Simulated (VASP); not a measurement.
Computed with optB88-vdW, VASP's PBE PAW potentials (set 64) (plane waves; VASP 6.6.1).

The input files of a VASP run:

File POSCAR:
```
EuO
1
    0.0000000000     2.5700000000     2.5700000000
    2.5700000000     0.0000000000     2.5700000000
    2.5700000000     2.5700000000     0.0000000000
Eu O
1 1
Direct
  0.0000000000   0.0000000000   0.0000000000
  0.5000000000   0.5000000000   0.5000000000
```

KPOINTS:
```
K-points
0
Gamma
 8 8 8
```

**INCAR**
```
! general
SYSTEM   = EuO
PREC     = Accurate
ENCUT    = 520
LREAL    = .FALSE.
LASPH    = .TRUE.

! electronic loop
EDIFF    = 1E-6
NELM     = 100
ALGO     = Normal
LMAXMIX  = 6

! smearing
ISMEAR   = 0
SIGMA    = 0.05

! functional
GGA      = BO
LUSE_VDW = .TRUE.
AGGAC    = 0.0
PARAM1   = 0.1833333333
PARAM2   = 0.22

! ions
IBRION   = 2
NSW      = 60
ISIF     = 3
EDIFFG   = -0.01

! output
LWAVE    = .FALSE.
LCHARG   = .FALSE.
```

POTCAR, in this order: Eu_2 O (PBE.64 set). Program: vasp_std.

The 4f electrons are frozen in the core of the lanthanide potential, so 4f levels, which can set the real gap, and their magnetism are missing. Energy and stress use the plane-wave basis of the starting cell.

Task: What does the run give for the energy per atom (σ→0), volume per atom, band gap (on the k-mesh)?

Result: 
```json
{
  "energy per atom (σ→0)": "-459.8 kJ/mol of atoms",
  "band gap (on the k-mesh)": "2.73 eV",
  "volume_per_atom": "15.22 Å³/atom"
}
```

**OSZICAR**
```
...
DAV:   1    -0.973954013865E+01   -0.24085E+00   -0.40145E+00   877   0.215E+01    0.502E+00
DAV:   2    -0.956866786012E+01    0.17087E+00   -0.11404E+00   942   0.855E+00    0.101E+00
DAV:   3    -0.954070428445E+01    0.27964E-01   -0.11413E-01   963   0.390E+00    0.104E+00
DAV:   4    -0.953116589754E+01    0.95384E-02   -0.22491E-02   953   0.212E+00    0.385E-01
DAV:   5    -0.953111243423E+01    0.53463E-04   -0.75014E-04   840   0.283E-01    0.109E-01
DAV:   6    -0.953110790113E+01    0.45331E-05   -0.48871E-05   982   0.842E-02    0.128E-02
DAV:   7    -0.953110825847E+01   -0.35734E-06   -0.57533E-06   953   0.229E-02
   3 F= -.95311083E+01 E0= -.95311083E+01  d E =-.124969E+00
```

The compound is EuO in the rock salt structure. This run relaxes it. Symmetry was kept, so distortions that lower it aren't found.
